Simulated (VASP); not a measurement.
Level of theory: vdW-DF2, VASP's PBE PAW potentials (set 64) (plane waves; VASP).

The input files of a VASP run:

### KPOINTS
```
k-points along high-symmetry lines
10
Line-mode
Reciprocal
  0.000000   0.000000   0.000000 ! GAMMA
  0.000000   0.500000   0.000000 ! X

  0.000000   0.500000   0.000000 ! X
  0.500000   0.500000   0.000000 ! M

  0.500000   0.500000   0.000000 ! M
  0.000000   0.000000   0.000000 ! GAMMA

  0.000000   0.000000   0.000000 ! GAMMA
  0.000000   0.000000   0.500000 ! Z

  0.000000   0.000000   0.500000 ! Z
  0.000000   0.500000   0.500000 ! R

  0.000000   0.500000   0.500000 ! R
  0.500000   0.500000   0.500000 ! A

  0.500000   0.500000   0.500000 ! A
  0.000000   0.000000   0.500000 ! Z

  0.000000   0.500000   0.000000 ! X
  0.000000   0.500000   0.500000 ! R

  0.500000   0.500000   0.000000 ! M
  0.500000   0.500000   0.500000 ! A
```

File POSCAR:
```
IrO2
4.6326970
  1.0000001045   0.0000000000   0.0000000000
  0.0000000000   1.0000001045   0.0000000000
  0.0000000000   0.0000000000   0.7044135467
Ir O
2 4
Cart
  0.0000000000   0.0000000000   0.0000000000
  0.5000000522   0.5000000522   0.3522067733
  0.3081221871   0.3081221871   0.0000000000
  0.8081222393   0.1918778652   0.3522067733
  0.1918778652   0.8081222393   0.3522067733
  0.6918779174   0.6918779174   0.0000000000
```

INCAR:
```
! general
SYSTEM  =IrO2
PREC    =Accurate
ENCUT   =520
LREAL   =.FALSE.
LASPH   =.TRUE.
ICHARG  =11

! electronic loop
EDIFF   =1E-7
NELM    =100
ALGO    =Normal
LMAXMIX =6

! smearing
ISMEAR  =0
SIGMA   =0.05

! functional
GGA     =ML
LUSE_VDW=.TRUE.
AGGAC   =0.0
ZAB_VDW =-1.8867

! output
LWAVE   =.FALSE.
LCHARG  =.FALSE.
LORBIT  =11
```

POTCAR, in this order: Ir O (PBE.64 set). Program: vasp_std. Read from the step before: CHGCAR.

Output of the run:

File OUTCAR:
```
 ion  position               nearest neighbor table
   1  0.000  0.000  0.000-   3 2.02   6 2.02   5 2.06   4 2.06   4 2.06   5 2.06
   2  0.500  0.500  0.500-   4 2.02   5 2.02   3 2.06   6 2.06   3 2.06   6 2.06
   3  0.308  0.308  0.000-   1 2.02   2 2.06   2 2.06
   4  0.808  0.192  0.500-   2 2.02   1 2.06   1 2.06
   5  0.192  0.808  0.500-   2 2.02   1 2.06   1 2.06
   6  0.692  0.692  0.000-   1 2.02   2 2.06   2 2.06
  LATTYP: Found a simple tetragonal cell.
 ALAT       =     4.6326974841
 C/A-ratio  =     0.7044134731
 Subroutine PRICEL returns:
 Original cell was already a primitive cell.
 Subroutine GETGRP returns: Found 16 space group operations
The static configuration has the point symmetry D_2h.
 The point group associated with its full space group is D_4h.
The dynamic configuration has the point symmetry D_2h.
 Subroutine INISYM returns: Found 16 space group operations
   k-points           NKPTS =     90   k-points in BZ     NKDIM =     90   number of bands    NBANDS=     25
   number of dos      NEDOS =    301   number of ions     NIONS =      6
   total plane-waves  NPLWV =  31104
   dimension x,y,z NGX =    36 NGY =   36 NGZ =   24
   dimension x,y,z NGXF=    72 NGYF=   72 NGZF=   48
   ions per type =               2   4
   PREC   = accura    normal or accurate (medium, high low for compatibility)
   ISTART =      0    job   : 0-new  1-cont  2-samecut
   ICHARG =     11    charge: 1-file 2-atom 10-const
   ISPIN  =      1    spin polarized calculation?
   LNONCOLLINEAR =      F non collinear calculations
   LSORBIT =      F    spin-orbit coupling
   INIWAV =      1    electr: 0-lowe 1-rand  2-diag
   ENCUT  =  520.0 eV  38.22 Ry    6.18 a.u.   8.61  8.61  6.07*2*pi/ulx,y,z
   NELM   =    100;   NELMIN=  2; NELMDL= -5     # of ELM steps
   EDIFF  = 0.1E-06   stopping-criterion for ELM
   LREAL  =      F    real-space projection
   NLSPLINE    = F    spline interpolate recip. space projectors
   LMAXMIX     =    6 max onsite mixed and CHGCAR
   VOSKOWN=      0    Vosko Wilk Nusair interpolation
   EDIFFG = 0.1E-05   stopping-criterion for IOM
   NSW    =      0    number of steps for IOM
   NBLOCK =      1;   KBLOCK =      1    inner block; outer block
...
```

OSZICAR:
```
       N       E                     dE             d eps       ncg     rms          rms(c)
DAV:   1     0.458653460303E+03    0.45865E+03   -0.21529E+04  4500   0.165E+03
DAV:   2     0.195496615377E+02   -0.43910E+03   -0.42995E+03  4759   0.460E+02
DAV:   3    -0.268128117970E+02   -0.46362E+02   -0.44516E+02  6080   0.146E+02
DAV:   4    -0.286736929284E+02   -0.18609E+01   -0.18374E+01  5585   0.305E+01
DAV:   5    -0.287378539885E+02   -0.64161E-01   -0.63931E-01  6476   0.496E+00
DAV:   6    -0.287390497593E+02   -0.11958E-02   -0.11949E-02  5906   0.596E-01
DAV:   7    -0.287390795127E+02   -0.29753E-04   -0.29749E-04  6657   0.825E-02
DAV:   8    -0.287390799167E+02   -0.40406E-06   -0.40427E-06  5673   0.854E-03
DAV:   9    -0.287390799305E+02   -0.13788E-07   -0.13938E-07  4742   0.133E-03
   1 F= -.28739080E+02 E0= -.28737360E+02  d E =-.343896E-02
```

OUTCAR:
```
 val. band max:        4.9508931994   @ k =   0.3333   0.5000   0.0000

 cond. band min:       4.9584809770   @ k =   0.3889   0.3889   0.5000



 k-point     1 :       0.0000    0.0000    0.0000
  band No.  band energies     occupation
      1     -15.2784      2.00000
      2     -14.2259      2.00000
      3     -13.4376      2.00000
      4     -13.4376      2.00000
      5      -3.7849      2.00000
      6      -3.5217      2.00000
      7      -2.0835      2.00000
      8      -2.0835      2.00000
      9      -1.9900      2.00000
     10       0.3513      2.00000
     11       0.6150      2.00000
     12       0.6150      2.00000
     13       1.7801      2.00000
     14       2.3989      2.00000
     15       2.3989      2.00000
     16       2.6040      2.00000
     17       2.7415      2.00000
     18       2.7415      2.00000
     19       2.8047      2.00000
     20       2.9282      2.00000
     21       2.9325      2.00000
     22       5.4087      0.00000
     23       5.8953      0.00000
     24       8.5358      0.00000
     25       8.5496      0.00000

 k-point     2 :       0.0000    0.0556    0.0000
  band No.  band energies     occupation
      1     -15.2682      2.00000
      2     -14.2249      2.00000
      3     -13.4503      2.00000
      4     -13.4427      2.00000
      5      -3.7575      2.00000
      6      -3.5013      2.00000
      7      -2.0811      2.00000
      8      -2.0795      2.00000
      9      -1.9716      2.00000
     10       0.3397      2.00000
     11       0.5631      2.00000
     12       0.5767      2.00000
     13       1.7130      2.00000
     14       2.2600      2.00000
     15       2.3399      2.00000
     16       2.6480      2.00000
     17       2.7677      2.00000
     18       2.8060      2.00000
     19       2.9021      2.00000
     20       2.9168      2.00000
     21       2.9892      2.00000
     22       5.4613      0.00000
     23       5.8751      0.00000
     24       8.5217      0.00000
...
```

The density is held fixed in this step, so its total energy and stress have no physical meaning. Unless said otherwise, spin-orbit coupling is left out, though it shifts the bands of the heavy elements here.

The compound is IrO2 in the rutile structure. It was relaxed first, which changed the volume by +10 %.
